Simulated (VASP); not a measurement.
A convergence study with VASP on Dy (space group no. 194 when undisturbed): a few settings are varied, all else stays as given below, so the limit is that of these other settings. One atom is moved off its site, so that forces are finite.

```
CELL_PARAMETERS angstrom
      1.80398    -3.12458     0.00000
      1.80398     3.12458     0.00000
      0.00000     0.00000     5.67825
ATOMIC_POSITIONS crystal
  Dy 0.33333 0.66667 0.25881
  Dy 0.66667 0.33333 0.75000
```
Starting moments (μB, in the order of the record's atoms Dy Dy): 5.0 5.0.

These are PBE GGA, VASP's PBE PAW potentials (set 64) (plane waves; VASP) values and carry that method's errors. The last row used: 300 eV cut-off, 18×18×10 Γ-centred mesh, Fermi-Dirac smearing of 0.010 eV, potentials Dy.

```json
[
 {"setting": "SIGMA = 1.0", "E (eV/atom)": "-8.7098", "pressure (GPa)": "6.06", "largest force (eV/Å)": "0.190", "moment (μB)": "6.448", "irreducible k-points": "330"},
 {"setting": "SIGMA = 0.5", "E (eV/atom)": "-8.1899", "pressure (GPa)": "3.15", "largest force (eV/Å)": "0.183", "moment (μB)": "9.581", "irreducible k-points": "330"},
 {"setting": "SIGMA = 0.3", "E (eV/atom)": "-7.8018", "pressure (GPa)": "1.73", "largest force (eV/Å)": "0.179", "moment (μB)": "9.651", "irreducible k-points": "330"},
 {"setting": "SIGMA = 0.2", "E (eV/atom)": "-7.8252", "pressure (GPa)": "1.34", "largest force (eV/Å)": "0.189", "moment (μB)": "9.687", "irreducible k-points": "330"},
 {"setting": "SIGMA = 0.1", "E (eV/atom)": "-7.8119", "pressure (GPa)": "0.84", "largest force (eV/Å)": "0.200", "moment (μB)": "9.649", "irreducible k-points": "330"},
 {"setting": "SIGMA = 0.05", "E (eV/atom)": "-7.8055", "pressure (GPa)": "0.67", "largest force (eV/Å)": "0.205", "moment (μB)": "9.658", "irreducible k-points": "330"},
 {"setting": "SIGMA = 0.02", "E (eV/atom)": "-7.8036", "pressure (GPa)": "0.44", "largest force (eV/Å)": "0.207", "moment (μB)": "9.643", "irreducible k-points": "330"},
 {"setting": "SIGMA = 0.01", "E (eV/atom)": "-7.8035", "pressure (GPa)": "0.56", "largest force (eV/Å)": "0.208", "moment (μB)": "9.639", "irreducible k-points": "330"}
]
```

VASP warned of too few bands at SIGMA = 1.0; SIGMA = 0.5. The moment is the total spin moment of the two-atom cell, not per atom.

Left out are rungs that failed or repeat a setting and relaxations that didn't move; long series are thinned to 24 rows.

The structure is a typed Dy crystal (space group no. 194). The cell was not relaxed at this level, it is distorted from the ideal structure. The spin order is the ferromagnetic one that the start imposed; others were not tried in this run. The open 4f shell is treated as valence, with no Hubbard U and no spin–orbit coupling. Plain PBE describes such localised 4f electrons poorly and tends to leave them at the Fermi level, so the rows show convergence within this model, not the real state of Dy. At the two widest smearings the highest band is occupied, so those two rows need more bands.
